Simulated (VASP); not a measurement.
Method: r2SCAN meta-GGA, VASP's PBE PAW potentials (set 64) (plane waves; VASP).

VASP input:

INCAR:
```
LASPH = .True.   # aspherical one-centre terms
ENCUT = 520
METAGGA = R2SCAN
SYSTEM = SrSe
LMAXMIX = 4   # l cut-off of mixed one-centre charges
LWAVE = .False.
LREAL = .False.   # projection in real space or not
EDIFFG = -0.01   # ionic stop
ISMEAR = 0   # Gaussian
NELM = 100   # most electronic steps
SIGMA = 0.05
LMIXTAU = .True.
IBRION = 2   # conjugate gradients
LCHARG = .False.
EDIFF = 1E-6   # SCF stop (eV)
PREC = Accurate
ISIF = 3   # ions, shape and volume
NSW = 60   # most ionic steps
ALGO = Normal
```

File KPOINTS:
```
Automatic mesh
0
Gamma
7 7 7
0 0 0
```

**POSCAR**
```
SrSe
1
    0.0000000000     3.1200000000     3.1200000000
    3.1200000000     0.0000000000     3.1200000000
    3.1200000000     3.1200000000     0.0000000000
Sr Se
1 1
Direct
  0.0000000000   0.0000000000   0.0000000000
  0.5000000000   0.5000000000   0.5000000000
```

POTCAR, in this order: Sr_sv Se (PBE.64 set). Program: vasp_std.

Output of the run:

**OUTCAR**
```
 ion  position               nearest neighbor table
   1  0.000  0.000  0.000-   2 3.12   2 3.12   2 3.12   2 3.12   2 3.12   2 3.12
   2  0.500  0.500  0.500-   1 3.12   1 3.12   1 3.12   1 3.12   1 3.12   1 3.12
  LATTYP: Found a face centered cubic cell.
 ALAT       =     6.2400000000
 Subroutine PRICEL returns:
 Original cell was already a primitive cell.
 Subroutine GETGRP returns: Found 48 space group operations
The static configuration has the point symmetry O_h .
The dynamic configuration has the point symmetry O_h .
 Subroutine INISYM returns: Found 48 space group operations
 Subroutine IBZKPT returns following result:
 Found     20 irreducible k-points:

 Following reciprocal coordinates:
            Coordinates               Weight
  0.000000  0.000000  0.000000      1.000000
  0.142857  0.000000  0.000000      8.000000
  0.285714  0.000000  0.000000      8.000000
  0.428571  0.000000  0.000000      8.000000
  0.142857  0.142857  0.000000      6.000000
  0.285714  0.142857  0.000000     24.000000
  0.428571  0.142857  0.000000     24.000000
 -0.428571  0.142857  0.000000     24.000000
 -0.285714  0.142857  0.000000     24.000000
...
```

OSZICAR:
```
       N       E                     dE             d eps       ncg     rms          rms(c)
DAV:   1     0.532312475710E+02    0.53231E+02   -0.77397E+03   480   0.124E+03
DAV:   2    -0.334322867193E+02   -0.86664E+02   -0.81245E+02   604   0.224E+02
DAV:   3    -0.384644847505E+02   -0.50322E+01   -0.49888E+01   728   0.508E+01
DAV:   4    -0.386218896674E+02   -0.15740E+00   -0.15711E+00   688   0.791E+00
DAV:   5    -0.386238813748E+02   -0.19917E-02   -0.19913E-02   676   0.856E-01    0.139E+01
DAV:   6    -0.335373457148E+02    0.50865E+01   -0.19837E+00   588   0.921E+00    0.103E+01
DAV:   7    -0.349388042994E+02   -0.14015E+01   -0.11882E+00   712   0.965E+00    0.143E+00
DAV:   8    -0.343103856062E+02    0.62842E+00   -0.73942E-01   728   0.712E+00    0.196E+00
DAV:   9    -0.339470456395E+02    0.36334E+00   -0.12713E-01   556   0.458E+00    0.111E+00
DAV:  10    -0.341409744478E+02   -0.19393E+00   -0.71369E-02   524   0.283E+00    0.510E-01
DAV:  11    -0.341305285091E+02    0.10446E-01   -0.43201E-02   512   0.232E+00    0.301E-01
DAV:  12    -0.341150316138E+02    0.15497E-01   -0.10322E-01   492   0.332E+00    0.342E-01
DAV:  13    -0.341501988204E+02   -0.35167E-01   -0.68659E-02   496   0.287E+00    0.621E-02
DAV:  14    -0.341536392637E+02   -0.34404E-02   -0.12443E-03   588   0.321E-01    0.118E-01
DAV:  15    -0.341552007417E+02   -0.15615E-02   -0.22056E-04   540   0.167E-01    0.773E-02
DAV:  16    -0.341565054062E+02   -0.13047E-02   -0.16048E-04   524   0.152E-01    0.413E-02
DAV:  17    -0.341576892894E+02   -0.11839E-02   -0.58027E-04   520   0.280E-01    0.984E-02
DAV:  18    -0.341577426777E+02   -0.53388E-04   -0.16245E-04   528   0.155E-01    0.447E-02
DAV:  19    -0.341577785759E+02   -0.35898E-04   -0.44128E-05   512   0.851E-02    0.128E-02
DAV:  20    -0.341577771946E+02    0.13813E-05   -0.15391E-06   592   0.119E-02    0.118E-02
DAV:  21    -0.341577866966E+02   -0.95020E-05   -0.92908E-06   528   0.286E-02    0.106E-02
DAV:  22    -0.341577852089E+02    0.14877E-05   -0.20984E-06   576   0.146E-02    0.235E-03
DAV:  23    -0.341577865702E+02   -0.13614E-05   -0.56866E-07   356   0.107E-02    0.682E-04
DAV:  24    -0.341577864814E+02    0.88793E-07   -0.37295E-08   296   0.202E-03
   1 F= -.34157786E+02 E0= -.34157786E+02  d E =-.341578E+02
       N       E                     dE             d eps       ncg     rms          rms(c)
DAV:   1    -0.341952486283E+02   -0.37462E-01   -0.10396E+00   496   0.838E+00    0.136E+00
DAV:   2    -0.341689180234E+02    0.26331E-01   -0.82728E-02   628   0.243E+00    0.738E-01
DAV:   3    -0.341598145673E+02    0.91035E-02   -0.32251E-02   732   0.131E+00    0.391E-01
DAV:   4    -0.341603884793E+02   -0.57391E-03   -0.18363E-03   556   0.431E-01    0.240E-01
DAV:   5    -0.341606044392E+02   -0.21596E-03   -0.20036E-03   612   0.375E-01    0.591E-02
DAV:   6    -0.341605850670E+02    0.19372E-04   -0.95148E-04   508   0.443E-01    0.548E-02
DAV:   7    -0.341605960888E+02   -0.11022E-04   -0.37289E-05   796   0.536E-02    0.360E-02
DAV:   8    -0.341606351433E+02   -0.39055E-04   -0.36375E-05   508   0.732E-02    0.916E-03
DAV:   9    -0.341606274267E+02    0.77166E-05   -0.44726E-06   604   0.292E-02    0.441E-03
DAV:  10    -0.341606294449E+02   -0.20182E-05   -0.12531E-06   372   0.134E-02    0.594E-03
DAV:  11    -0.341606259889E+02    0.34560E-05   -0.18594E-06   492   0.148E-02    0.357E-03
DAV:  12    -0.341606268763E+02   -0.88742E-06   -0.14575E-06   352   0.157E-02
   2 F= -.34160627E+02 E0= -.34160627E+02  d E =-.284039E-02
       N       E                     dE             d eps       ncg     rms          rms(c)
DAV:   1    -0.341626063040E+02   -0.19803E-02   -0.51372E-02   496   0.186E+00    0.319E-01
DAV:   2    -0.341612528707E+02    0.13534E-02   -0.38562E-03   564   0.541E-01    0.156E-01
DAV:   3    -0.341607827393E+02    0.47013E-03   -0.16079E-03   768   0.306E-01    0.751E-02
DAV:   4    -0.341608394043E+02   -0.56665E-04   -0.10241E-04   540   0.992E-02    0.463E-02
DAV:   5    -0.341608549889E+02   -0.15585E-04   -0.73453E-05   748   0.707E-02    0.185E-02
DAV:   6    -0.341608686241E+02   -0.13635E-04   -0.26834E-05   528   0.672E-02    0.102E-02
DAV:   7    -0.341608682622E+02    0.36183E-06   -0.20652E-06   612   0.123E-02
   3 F= -.34160868E+02 E0= -.34160868E+02  d E =-.308178E-02
```

File OUTCAR:
```
------------------------ aborting loop because EDIFF is reached ----------------------------------------
  FORCE on cell =-STRESS in cart. coord.  units (eV):
  Direction    XX          YY          ZZ          XY          YZ          ZX
  --------------------------------------------------------------------------------------
  Total       -0.0006222     -0.0006222     -0.0006222      0.0000000     -0.0000000      0.0000000
  in kB       -0.0161079     -0.0161079     -0.0161079      0.0000000     -0.0000000      0.0000000
  external PRESSURE =      -0.0161079 kB  Pullay stress =       0.0000000 kB
  volume of cell :       61.89
      direct lattice vectors                 reciprocal lattice vectors
     0.000000000  3.139489935  3.139489935    -0.159261539  0.159261539  0.159261539
     3.139489935  0.000000000  3.139489935     0.159261539 -0.159261539  0.159261539
     3.139489935  3.139489935  0.000000000     0.159261539  0.159261539 -0.159261539
 POSITION                                       TOTAL-FORCE (eV/Angst)
 -----------------------------------------------------------------------------------
      0.00000      0.00000      0.00000         0.000000     -0.000000      0.000000
      3.13949      3.13949      3.13949        -0.000000      0.000000     -0.000000
 -----------------------------------------------------------------------------------
    total drift:                                0.000000      0.000000      0.000000
  FREE ENERGIE OF THE ION-ELECTRON SYSTEM (eV)
  ---------------------------------------------------
  free  energy   TOTEN  =       -34.1608682622 eV

  energy  without entropy=      -34.1608682622  energy(sigma->0) =      -34.16086826

 reached required accuracy - stopping structural energy minimisation
```
(Selected blocks of OUTCAR.)

CONTCAR:
```
SrSe
   1.00000000000000
     0.0000000000000000    3.1394899346018557    3.1394899346018557
     3.1394899346018557    0.0000000000000000    3.1394899346018557
     3.1394899346018557    3.1394899346018557    0.0000000000000000
  Sr              Se
     1     1
Direct
     0.0000000000000000    0.0000000000000000    0.0000000000000000
     0.5000000000000000    0.5000000000000000    0.5000000000000000
```

The compound is SrSe in the rock salt structure. This run relaxes it. Symmetry was kept, so distortions that lower it aren't found.
